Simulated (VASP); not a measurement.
# YSi2Ru2 (P1) in VASP: a series of runs

The runs below take YSi2Ru2 through single point, molecular dynamics, with PBE.

All numbers are computed with VASP 6.6.1; they aren't measurements. Logs are shortened: lines on timing, memory, paths and dates and some standing lists are left out, and cuts for length are marked.

## 1. The cell of the first run

The typed cell holds 5 atoms: a = 3.896 Å, b = 4.170 Å, c = 5.612 Å, α = 67.23°, β = 70.14°, γ = 91.55°.

## 2. Single point, PBE

INCAR

```
SYSTEM = YSi2Ru2
PREC = Accurate
ENCUT = 520
EDIFF = 1E-6
ISMEAR = 0
SIGMA = 0.1
LREAL = .FALSE.
LASPH = .TRUE.
NELM = 100
ALGO = Normal
ISIF = 2
LWAVE = .FALSE.
LCHARG = .FALSE.
GGA = PE
NBANDS = 32
```

KPOINTS

```
regular mesh
0
G
  4 4 3
  0 0 0
```

POSCAR

```
YSi2Ru2
1.0
   -0.0546790000      3.8955140000     -0.0068040000
    4.1693600000     -0.0546790000     -0.0608580000
    2.1271740000      1.9282250000     -4.8220300000
Y Ru Si
1 2 2
Direct
    0.0723753899      0.0972839079      1.0067793136
    0.6961477425      0.2796323069      0.5204106046
    0.3228571184      0.8323785224      0.4690879957
    0.3794186936      0.4519206596      0.2389133721
    0.6406128224      0.6323437355      0.7617263052
```

Potentials or basis: VASP PAW PBE potentials, release 64 (Y_sv, Ru_pv, Si).

The run is started by

```
$ cat potpaw_PBE.64/Y_sv/POTCAR potpaw_PBE.64/Ru_pv/POTCAR potpaw_PBE.64/Si/POTCAR > POTCAR
$ mpirun -np 1 vasp_std > vasp.out
```

OUTCAR:

```text
SYSTEM = YSi2Ru2
   PREC = Accurate
   ENCUT = 520
   EDIFF = 1E-6
   ISMEAR = 0
   LREAL = .FALSE.
   LASPH = .TRUE.
   NELM = 100
   ISIF = 2
   GGA = PE

 ion  position               nearest neighbor table
   1  0.072  0.097  0.007-   5 2.66   2 2.78   4 2.79   3 2.91   4 2.98   3 2.99   5 3.02   2 3.15
                             3 3.18   4 3.24   4 3.28   5 3.28   2 3.37   2 3.37   3 3.45   5 3.46
   2  0.696  0.280  0.520-   4 2.24   5 2.32   5 2.47   3 2.50   4 2.50   3 2.73   1 2.78   3 3.12
                             1 3.15   3 3.17   1 3.37   1 3.37
   3  0.323  0.832  0.469-   5 2.30   4 2.36   4 2.38   2 2.50   5 2.51   2 2.73   1 2.91   1 2.99
                             2 3.12   2 3.17   1 3.18   1 3.45
   4  0.379  0.452  0.239-   2 2.24   5 2.31   3 2.36   3 2.38   2 2.50   1 2.79   1 2.98   1 3.24
                             1 3.28   1 3.70
   5  0.641  0.632  0.762-   3 2.30   4 2.31   2 2.32   2 2.47   3 2.51   1 2.66   1 3.02   1 3.28
                             1 3.46   1 3.63

  LATTYP: Found a triclinic cell.
 ALAT       =     4.1701626226
 B/A-ratio  =     1.3498604781
 C/A-ratio  =     1.3302067884
 COS(alpha) =     0.0148846769
 COS(beta)  =     0.3602389313
 COS(gamma) =     0.7220494206

  Lattice vectors:

 A1 = (   4.1693600000,  -0.0546790000,  -0.0608580000)
 A2 = (   4.1146810000,   3.8408350000,  -0.0676620000)
 A3 = (   2.0421860000,  -1.9829040000,   4.7611720000)

Analysis of symmetry for initial positions (statically):
=====================================================================
 Subroutine PRICEL returns:
 Original cell was already a primitive cell.

 Routine SETGRP: Setting up the symmetry group for a
 triclinic supercell.

 Subroutine GETGRP returns: Found  1 space group operations
 (whereof  1 operations were pure point group operations)
 out of a pool of  2 trial point group operations.

The static configuration has the point symmetry C_1 .

Analysis of symmetry for dynamics (positions and initial velocities):
=====================================================================
 Subroutine PRICEL returns:
 Original cell was already a primitive cell.

 Routine SETGRP: Setting up the symmetry group for a
 triclinic supercell.

 Subroutine GETGRP returns: Found  1 space group operations
 (whereof  1 operations were pure point group operations)
 out of a pool of  2 trial point group operations.

The dynamic configuration has the point symmetry C_1 .

[... 105 lines left out ...]
   LREAL  =      F    real-space projection
   EDIFFG = 0.1E-04   stopping-criterion for IOM
   NSW    =      0    number of steps for IOM
   IBRION =     -1    ionic relax: 0-MD 1-quasi-New 2-CG
   NFREE  =      0    steps in history (QN), initial steepest desc. (CG)
   ISIF   =      2    stress and relaxation
   ISYM   =      2    0-nonsym 1-usesym 2-fastsym
   POTIM  = 0.5000    time-step for ionic-motion
   TEBEG  =    0.0;   TEEND  =   0.0 temperature during run
   PSTRESS=    0.0 pullay stress
   NELECT =      47.0000    total number of electrons
   NUPDOWN=      -1.0000    fix difference up-down
   EMIN   =  10.00;   EMAX   =-10.00  energy-range for DOS
   EFERMI =   0.00;   METHOD = LEGACY
   ISMEAR =     0;   SIGMA  =   0.10  broadening in eV -4-tet -1-fermi 0-gaus
   EFERMI_NEDOS =   21; number of points for ismear=-14 and -15
   IALGO  =     38    algorithm
   IMIX   =      4    mixing-type and parameters
     AMIX     =   0.40;   BMIX     =  1.00
     AMIX_MAG =   1.60;   BMIX_MAG =  1.00
  volume/ion in A,a.u.               =      15.55       104.92
  Fermi-wavevector in a.u.,A,eV,Ry     =   1.384299  2.615946 26.072632  1.916284
  Thomas-Fermi vector in A             =   2.508816
   LORBIT       =      0    0 simple, 1 ext, 2 COOP (PROOUT), +10 PAW based schemes
   GGA     = PE    functional components
   LHFCALC =     F    Hartree Fock is set to
   AEXX    =    0.0000 exact exchange contribution
   IVDW    =     0    specifies the selected vdW correction
   LEPSILON=     F    determine dielectric tensor
   LRPA    =     F    only Hartree local field effects (RPA)
 non-spin polarized calculation
 Gauss-broadening in eV      SIGMA  =   0.10
  energy-cutoff  :      520.00
  volume of cell :       77.74
 maximum number of plane-waves:      2105
 NGX is ok and might be reduce to    30
   NGX = 15   NGY = 15   NGZ = 21

 number of electron      46.9999996 magnetization

 Free energy of the ion-electron system (eV)
  ---------------------------------------------------
  ext. energy  EPLUGINS =         0.00000000
  ---------------------------------------------------
  free energy    TOTEN  =       -38.38681759 eV

  energy without entropy =      -38.37137268  energy(sigma->0) =      -38.37909514

 E-fermi :   9.3466     XC(G=0): -12.0723

 val. band max:        9.3419248522   @ k =   0.0000   0.0000   0.0000
 cond. band min:       9.3837451264   @ k =   0.5000  -0.0000   0.3333
 fundamental gap:      0.0418202742
 Fermi energy:         9.3465783147

 k-point     1 :       0.0000    0.0000    0.0000
  band No.  band energies     occupation
      1     -33.4655      2.00000
      2     -33.1961      2.00000
      3     -33.0789      2.00000
      4     -32.9689      2.00000
      5     -32.9497      2.00000
      6     -32.8488      2.00000
[... 829 lines left out ...]
     31      14.6678      0.00000
     32      15.3782      0.00000

 [... further k-points ...]

------------------------ aborting loop because EDIFF is reached ----------------------------------------

  FORCE on cell =-STRESS in cart. coord.  units (eV):
  Direction    XX          YY          ZZ          XY          YZ          ZX
  --------------------------------------------------------------------------------------
  -------------------------------------------------------------------------------------
  Total        8.7622017      8.8976761      9.1793301      3.2352974     -3.1564545      0.5450241
  in kB      180.5890588    183.3811868    189.1860771     66.6795095    -65.0545568     11.2329516
  external PRESSURE =     184.3854409 kB  Pullay stress =       0.0000000 kB

 VOLUME and BASIS-vectors are now :
 -----------------------------------------------------------------------------
  energy-cutoff  :      520.00
  volume of cell :       77.74
      direct lattice vectors                 reciprocal lattice vectors
    -0.054679000  3.895514000 -0.006804000     0.004901239  0.256957574  0.104913866
     4.169360000 -0.054679000 -0.060858000     0.241467590  0.003577886  0.107950915
     2.127174000  1.928225000 -4.822030000    -0.003054436 -0.000407729 -0.208892004

 POSITION                                       TOTAL-FORCE (eV/Angst)
 -----------------------------------------------------------------------------------
      0.41607      0.28969     -0.03910        -1.876741     -2.225359     -0.189448
      2.23483      3.70003     -2.53119         0.499064      4.519005      0.547450
      4.45066      2.11669     -2.31481        -1.314754     -3.425405     -1.259066
      2.37168      1.91400     -1.18213         0.664144     -0.733969     -0.222837
      4.22177      3.92972     -3.71591         2.028287      1.865728      1.123900
 -----------------------------------------------------------------------------------
    total drift:                                0.000683      0.000270     -0.000138

  FREE ENERGIE OF THE ION-ELECTRON SYSTEM (eV)
  ---------------------------------------------------
  free  energy   TOTEN  =       -38.3868175923 eV

  energy  without entropy=      -38.3713726847  energy(sigma->0) =      -38.37909514
```

Wall time 46 s (1 thread of Intel Xeon 6975P-C (Granite Rapids), shared host); peak memory 0.23 GiB.

What came out:

```
Free energy            : -38.3868 eV
Pressure               : 18.4 GPa
Largest force          : 4.579 eV/Å
Band gap on the k mesh : zero (an odd number of electrons rules out a gap without spin polarisation)
```

Forces in eV/Å, atoms in the order of the input:
```
Y   -1.877 -2.225 -0.189
Ru   0.499  4.519  0.547
Ru  -1.315 -3.425 -1.259
Si   0.664 -0.734 -0.223
Si   2.028  1.866  1.124
```

Stress tensor (GPa, compression positive):
```
18.06  6.67  1.12
 6.67 18.34 -6.51
 1.12 -6.51 18.92
```

Caveat: the k points lie up to 0.44 Å⁻¹ apart, too coarse for converged energies and pressures of a metal; forces of over 1 eV/Å act on the atoms, so gaps and moduli don't describe the material at rest.

## 3. Single point, PBE

INCAR

```
  PREC = Accurate
  ENCUT = 520
  EDIFF = 1E-7
  ISMEAR = 0
  SIGMA = 0.1
  LREAL = False
  LASPH = True
  NELM = 100
  ALGO = Normal
  ISIF = 2
  LWAVE = False
  LCHARG = False
  GGA = PE
  NBANDS = 32
```

KPOINTS

```
Automatic mesh
0
Gamma
  4 4 3
```

POSCAR

```
YSi2Ru2
1.0
   -0.0546790000      3.8955140000     -0.0068040000
    4.1693600000     -0.0546790000     -0.0608580000
    2.1271740000      1.9282250000     -4.8220300000
Y Ru Si
1 2 2
Direct
    0.0549360084      0.0852619403      1.0182110738
    0.7152600135      0.2411213263      0.5121071850
    0.3020040464      0.8466035245      0.4650486553
    0.3564097627      0.5042432097      0.2255671895
    0.7250932774      0.7054777226      0.7833011205
```

Potentials or basis: VASP PAW PBE potentials, release 64 (Y_sv, Ru_pv, Si).

The run is started by

```
$ cat potpaw_PBE.64/Y_sv/POTCAR potpaw_PBE.64/Ru_pv/POTCAR potpaw_PBE.64/Si/POTCAR > POTCAR
$ mpirun -np 1 vasp_std > vasp.out
```

Run time: 50 s. Hardware: 1 thread of Intel Xeon 6975P-C (Granite Rapids), shared host; peak memory 0.23 GiB.

It converged, with:

| Quantity | Value |
| --- | --- |
| Free energy | -37.4446 eV |
| Pressure | 20.5 GPa |
| Largest force | 5.433 eV/Å |
| Band gap on the k mesh | zero (an odd number of electrons rules out a gap without spin polarisation) |

Forces on the atoms (eV/Å):
```
Y    0.217 -0.889  1.258
Ru   5.007  1.689  1.261
Ru  -0.851  0.122 -1.078
Si  -1.645  0.658 -2.060
Si  -2.728 -1.580  0.620
```

Stress tensor (GPa, compression positive):
```
16.93  2.49  4.20
 2.49 19.80  0.86
 4.20  0.86 24.92
```

Levels at points of the mesh, in eV from the Fermi level:
| k point | band 22 | band 23 | band 24 | band 25 | band 26 | band 27 |
| --- | --- | --- | --- | --- | --- | --- |
| (0.00, 0.00, 0.00) | -0.77 | -0.06 | 0.29 | 1.03 | 1.11 | 1.87 |
| (0.50, 0.00, 0.00) | -1.27 | -1.09 | -0.32 | 0.26 | 2.07 | 2.94 |
| (0.00, 0.50, 0.00) | -1.38 | -0.91 | -0.18 | 0.05 | 2.17 | 2.99 |
| (0.50, 0.50, 0.00) | -1.19 | -0.89 | -0.59 | 0.08 | 1.06 | 2.33 |

Caveat: the k points lie up to 0.44 Å⁻¹ apart, too coarse for converged energies and pressures of a metal; forces of over 1 eV/Å act on the atoms, so gaps and moduli don't describe the material at rest.

(Continued in part 2 of 2.)

The gap in the log of VASP goes by the Fermi energy; the results here count the filled bands.